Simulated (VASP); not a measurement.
# GdP (P4mm) in VASP: single point with PBEsol

Aim: the single point of GdP with PBEsol.

Everything below comes from runs of VASP 6.6.1. Logs are shortened: lines on timing, memory, paths and dates and some standing lists are left out, and cuts for length are marked.

## Step 1: The cell of the first run

Symmetry: P4mm, No. 99, tetragonal system. The conventional cell has a = 3.448 Å, b = 3.448 Å, c = 3.448 Å, α = 90.00°, β = 90.00°, γ = 90.00°. Gd (site symmetry 4mm) has 8 P at 2.87 to 3.11 Å and 6 Gd at 3.45 Å within 3.8 Å. Within 3.8 Å of P (site symmetry 4mm) lie 8 Gd at 2.87 to 3.11 Å and 6 P at 3.45 Å.

## Step 2: Single point, PBEsol, collinear spin, ferromagnetic start (atom 1 (Gd) moved 0.2 Å along z)

File INCAR:

```
ALGO = Normal ; EDIFF = 1E-7
ENCUT = 520 ; GGA = PS
ISIF = 2 ; ISMEAR = 0
ISPIN = 2 ; LASPH = True
LCHARG = False ; LMAXMIX = 6
LORBIT = 11 ; LREAL = False
LWAVE = False ; MAGMOM = 7.63 0
NBANDS = 22 ; NELM = 150
PREC = Accurate ; SIGMA = 0.05
```

File KPOINTS:

```
k-points
0
Gamma
  10 10 10
```

File POSCAR:

```
GdP
1.0
    3.4476770047      0.0000000000      0.0000000000
    0.0000000000      3.4476770047      0.0000000000
    0.0000000000      0.0000000000      3.4476770047
Gd P
1 1
Direct
    0.0000000000      0.0000000000      0.0580100745
    0.5000000000      0.5000000000      0.5000000000
```

Potentials or basis: VASP PAW PBE potentials, release 64 (Gd, P).

Launch:

```bash
> cat potpaw_PBE.64/Gd/POTCAR potpaw_PBE.64/P/POTCAR > POTCAR
> mpirun -np 1 vasp_std > vasp.out
```

OUTCAR:

```text
EDIFF = 1E-7
   ENCUT = 520
   GGA = PS
   ISIF = 2
   ISMEAR = 0
   ISPIN = 2
   LASPH = True
   LORBIT = 11
   LREAL = False
   NELM = 150
   PREC = Accurate

 ion  position               nearest neighbor table
   1  0.000  0.000  0.058-   2 2.87   2 2.87   2 2.87   2 2.87   2 3.11   2 3.11   2 3.11   2 3.11

   2  0.500  0.500  0.500-   1 2.87   1 2.87   1 2.87   1 2.87   1 3.11   1 3.11   1 3.11   1 3.11

  LATTYP: Found a simple cubic cell.
 ALAT       =     3.4476770047

  Lattice vectors:

 A1 = (   3.4476770047,   0.0000000000,   0.0000000000)
 A2 = (   0.0000000000,   3.4476770047,   0.0000000000)
 A3 = (   0.0000000000,   0.0000000000,   3.4476770047)

Analysis of symmetry for initial positions (statically):
=====================================================================
 Subroutine PRICEL returns:
 Original cell was already a primitive cell.

 Routine SETGRP: Setting up the symmetry group for a
 simple cubic supercell.

 Subroutine GETGRP returns: Found  8 space group operations
 (whereof  8 operations were pure point group operations)
 out of a pool of 48 trial point group operations.

The static configuration has the point symmetry C_4v.

Analysis of symmetry for dynamics (positions and initial velocities):
=====================================================================
 Subroutine PRICEL returns:
 Original cell was already a primitive cell.

 Routine SETGRP: Setting up the symmetry group for a
 simple cubic supercell.

 Subroutine GETGRP returns: Found  8 space group operations
 (whereof  8 operations were pure point group operations)
 out of a pool of 48 trial point group operations.

The dynamic configuration has the point symmetry C_4v.

Analysis of structural, dynamic, and magnetic symmetry:
=====================================================================
 Subroutine PRICEL returns:
 Original cell was already a primitive cell.

 Routine SETGRP: Setting up the symmetry group for a
 simple cubic supercell.

 Subroutine GETGRP returns: Found  8 space group operations
 (whereof  8 operations were pure point group operations)
 out of a pool of 48 trial point group operations.

The overall configuration has the point symmetry C_4v.

 Subroutine INISYM returns: Found  8 space group operations
 (whereof  8 operations are pure point group operations),
 and found     1 'primitive' translations

----------------------------------------------------------------------------------------

                                     Primitive cell

  volume of cell :      40.9807

  direct lattice vectors                    reciprocal lattice vectors
     3.447677005  0.000000000  0.000000000     0.290050373  0.000000000  0.000000000
     0.000000000  3.447677005  0.000000000     0.000000000  0.290050373  0.000000000
     0.000000000  0.000000000  3.447677005     0.000000000  0.000000000  0.290050373

  length of vectors
     3.447677005  3.447677005  3.447677005     0.290050373  0.290050373  0.290050373

  position of ions in fractional coordinates (direct lattice)
     0.000000000  0.000000000  0.058010074
     0.500000000  0.500000000  0.500000000

  ion indices of the primitive-cell ions
   primitive index   ion index
                 1           1
                 2           2

----------------------------------------------------------------------------------------

 KPOINTS: k-points

Automatic generation of k-mesh.
 Grid dimensions read from file:
 generate k-points for:   10   10   10

 Generating k-lattice:

  Cartesian coordinates                     Fractional coordinates (reciprocal lattice)
     0.029005037  0.000000000  0.000000000     0.100000000  0.000000000  0.000000000
     0.000000000  0.029005037  0.000000000     0.000000000  0.100000000  0.000000000
     0.000000000  0.000000000  0.029005037     0.000000000  0.000000000  0.100000000

  Length of vectors
     0.029005037  0.029005037  0.029005037

  Shift w.r.t. Gamma in fractional coordinates (k-lattice)
     0.000000000  0.000000000  0.000000000

 Subroutine IBZKPT returns following result:
 ===========================================

 Found    126 irreducible k-points:

 Following reciprocal coordinates:
            Coordinates               Weight
  0.000000  0.000000  0.000000      1.000000
  0.100000  0.000000  0.000000      4.000000
  0.000000  0.000000  0.100000      2.000000
  0.200000  0.000000  0.000000      4.000000
  0.000000  0.000000  0.200000      2.000000
  0.300000  0.000000  0.000000      4.000000
[... 16 lines left out ...]
  0.500000  0.100000  0.000000      4.000000
  0.000000  0.500000  0.100000      4.000000
 [... further k-points ...]
   k-points           NKPTS =    126   k-points in BZ     NKDIM =    126   number of bands    NBANDS=     22
   number of dos      NEDOS =    301   number of ions     NIONS =      2
   total plane-waves  NPLWV =  21952
   dimension x,y,z NGX =    28 NGY =   28 NGZ =   28
   dimension x,y,z NGXF=    56 NGYF=   56 NGZF=   56
   ions per type =               1   1
   NGX,Y,Z   is equivalent  to a cutoff of  13.50, 13.50, 13.50 a.u.
   NGXF,Y,Z  is equivalent  to a cutoff of  27.00, 27.00, 27.00 a.u.
 SYSTEM =  unknown system
   PREC   = accura    normal or accurate (medium, high low for compatibility)
   ISTART =      0    job   : 0-new  1-cont  2-samecut
   ICHARG =      2    charge: 1-file 2-atom 10-const
   ISPIN  =      2    spin polarized calculation?
   LNONCOLLINEAR =      F non collinear calculations
   LSORBIT =      F    spin-orbit coupling
   LASPH  =      T    aspherical Exc in radial PAW
   ENCUT  =  520.0 eV  38.22 Ry    6.18 a.u.   6.41  6.41  6.41*2*pi/ulx,y,z
   NELM   =    150;   NELMIN=  2; NELMDL= -5     # of ELM steps
   EDIFF  = 0.1E-06   stopping-criterion for ELM
   LREAL  =      F    real-space projection
   EDIFFG = 0.1E-05   stopping-criterion for IOM
   NSW    =      0    number of steps for IOM
   IBRION =     -1    ionic relax: 0-MD 1-quasi-New 2-CG
   NFREE  =      0    steps in history (QN), initial steepest desc. (CG)
   ISIF   =      2    stress and relaxation
   ISYM   =      2    0-nonsym 1-usesym 2-fastsym
   POTIM  = 0.5000    time-step for ionic-motion
   TEBEG  =    0.0;   TEEND  =   0.0 temperature during run
   PSTRESS=    0.0 pullay stress
   NELECT =      23.0000    total number of electrons
   NUPDOWN=      -1.0000    fix difference up-down
   EMIN   =  10.00;   EMAX   =-10.00  energy-range for DOS
   EFERMI =   0.00;   METHOD = LEGACY
   ISMEAR =     0;   SIGMA  =   0.05  broadening in eV -4-tet -1-fermi 0-gaus
   EFERMI_NEDOS =   21; number of points for ismear=-14 and -15
   IALGO  =     38    algorithm
   IMIX   =      4    mixing-type and parameters
     AMIX     =   0.40;   BMIX     =  1.00
     AMIX_MAG =   1.60;   BMIX_MAG =  1.00
  volume/ion in A,a.u.               =      20.49       138.28
  Fermi-wavevector in a.u.,A,eV,Ry     =   1.350385  2.551857 24.810755  1.823539
  Thomas-Fermi vector in A             =   2.477894
   LORBIT       =     11    0 simple, 1 ext, 2 COOP (PROOUT), +10 PAW based schemes
   GGA     = PS    functional components
   LHFCALC =     F    Hartree Fock is set to
   AEXX    =    0.0000 exact exchange contribution
   IVDW    =     0    specifies the selected vdW correction
   LEPSILON=     F    determine dielectric tensor
   LRPA    =     F    only Hartree local field effects (RPA)
 spin polarized calculation
 Gauss-broadening in eV      SIGMA  =   0.05
  energy-cutoff  :      520.00
  volume of cell :       40.98
 maximum number of plane-waves:      1141
 NGX is ok and might be reduce to    28
   NGX = 13   NGY = 13   NGZ = 13

 number of electron      23.0000001 magnetization       6.9990620

 Free energy of the ion-electron system (eV)
  ---------------------------------------------------
  ext. energy  EPLUGINS =         0.00000000
  ---------------------------------------------------
  free energy    TOTEN  =       -20.13697670 eV

  energy without entropy =      -20.13597270  energy(sigma->0) =      -20.13647470

 E-fermi :   5.5614     XC(G=0): -11.2515

 val. band max:        5.5586737471   @ k =   0.4000   0.4000   0.0000
 cond. band min:       5.5634759231   @ k =   0.1000   0.0000   0.2000
 fundamental gap:      0.0048021759
 Fermi energy:         5.5613578481

 spin component 1

 k-point     1 :       0.0000    0.0000    0.0000
  band No.  band energies     occupation
      1     -39.2267      1.00000
      2     -16.4402      1.00000
      3     -16.4210      1.00000
      4     -16.4210      1.00000
      5      -5.6471      1.00000
      6       1.3281      1.00000
[... 14 lines left out ...]
     21      10.0665      0.00000
     22      15.5087      0.00000
[... 552 lines left out ...]
  band No.  band energies     occupation
      1     -39.1833      1.00000
      2     -17.0829      1.00000
      3     -16.4344      1.00000
      4     -16.3491      1.00000
      5      -3.7510      1.00000
      6       0.3237      1.00000
[... 14 lines left out ...]
     21      12.2501      0.00000
     22      13.8242      0.00000

 [... further k-points ...]

 spin component 2

 k-point     1 :       0.0000    0.0000    0.0000
  band No.  band energies     occupation
      1     -36.1425      1.00000
      2     -14.1994      1.00000
      3     -14.1805      1.00000
      4     -14.1805      1.00000
      5      -5.5719      1.00000
      6       4.5464      1.00000
[... 14 lines left out ...]
     21      11.0246      0.00000
     22      15.9088      0.00000
[... 552 lines left out ...]
  band No.  band energies     occupation
      1     -36.0876      1.00000
      2     -15.0174      1.00000
      3     -14.1874      1.00000
      4     -14.0865      1.00000
      5      -3.6225      1.00000
      6       0.6285      1.00000
[... 14 lines left out ...]
     21      12.9333      0.00000
     22      14.5512      0.00000

 [... further k-points ...]

------------------------ aborting loop because EDIFF is reached ----------------------------------------

  FORCE on cell =-STRESS in cart. coord.  units (eV):
  Direction    XX          YY          ZZ          XY          YZ          ZX
  --------------------------------------------------------------------------------------
  -------------------------------------------------------------------------------------
  Total        0.5298719      0.5298719     -0.1829824      0.0000000     -0.0000000      0.0000000
  in kB       20.7158006     20.7158006     -7.1538558      0.0000000     -0.0000000      0.0000000
  external PRESSURE =      11.4259151 kB  Pullay stress =       0.0000000 kB

 VOLUME and BASIS-vectors are now :
 -----------------------------------------------------------------------------
  energy-cutoff  :      520.00
  volume of cell :       40.98
      direct lattice vectors                 reciprocal lattice vectors
     3.447677005  0.000000000  0.000000000     0.290050373  0.000000000  0.000000000
     0.000000000  3.447677005  0.000000000     0.000000000  0.290050373  0.000000000
     0.000000000  0.000000000  3.447677005     0.000000000  0.000000000  0.290050373

 POSITION                                       TOTAL-FORCE (eV/Angst)
 -----------------------------------------------------------------------------------
      0.00000      0.00000      0.20000         0.000000      0.000000     -0.373411
      1.72384      1.72384      1.72384         0.000000     -0.000000      0.373411
 -----------------------------------------------------------------------------------
    total drift:                               -0.000000      0.000000      0.000529

  FREE ENERGIE OF THE ION-ELECTRON SYSTEM (eV)
  ---------------------------------------------------
  free  energy   TOTEN  =       -20.1369767048 eV

  energy  without entropy=      -20.1359726971  energy(sigma->0) =      -20.13647470

 total charge

# of ion       s       p       d       f       tot
--------------------------------------------------
    1        2.035   5.590   0.559   7.049  15.232
    2        1.035   1.489   0.000   0.000   2.524
--------------------------------------------------
tot          3.070   7.079   0.559   7.049  17.756

 magnetization (x)

# of ion       s       p       d       f       tot
--------------------------------------------------
    1        0.002  -0.068   0.108   6.739   6.781
    2       -0.004  -0.054   0.000   0.000  -0.058
--------------------------------------------------
tot         -0.002  -0.122   0.108   6.739   6.723
```

Wall time 7.8 min (1 thread of AMD EPYC 9R14 (Zen 4), shared host); peak memory 0.3 GiB.

Results:

* Free energy: -20.1370 eV
* Pressure: 1.1 GPa
* Largest force: 0.373 eV/Å
* Band gap on the k mesh: zero (filled and empty bands overlap)
* Net moment: 7.00 μB per cell
* Site moments: Gd +6.78; P -0.06 μB
* Valence electrons inside the program's atomic spheres: Gd 15.23; P 2.52

Forces in eV/Å, atoms in the order of the input:
```
Gd   0.000  0.000 -0.373
P    0.000  0.000  0.373
```

Caveat: the cell differs from its parent crystal (atom 1 (Gd) moved 0.2 Å along z); the PAW data sets were made with another functional, which shifts forces and pressure a little; spin-orbit coupling is left out, which moves the levels of the heavy elements; a cell with one magnetic atom can't hold antiferromagnetic order, which such compounds often take; semilocal functionals describe open f shells poorly, which spoils levels, moments and volumes.
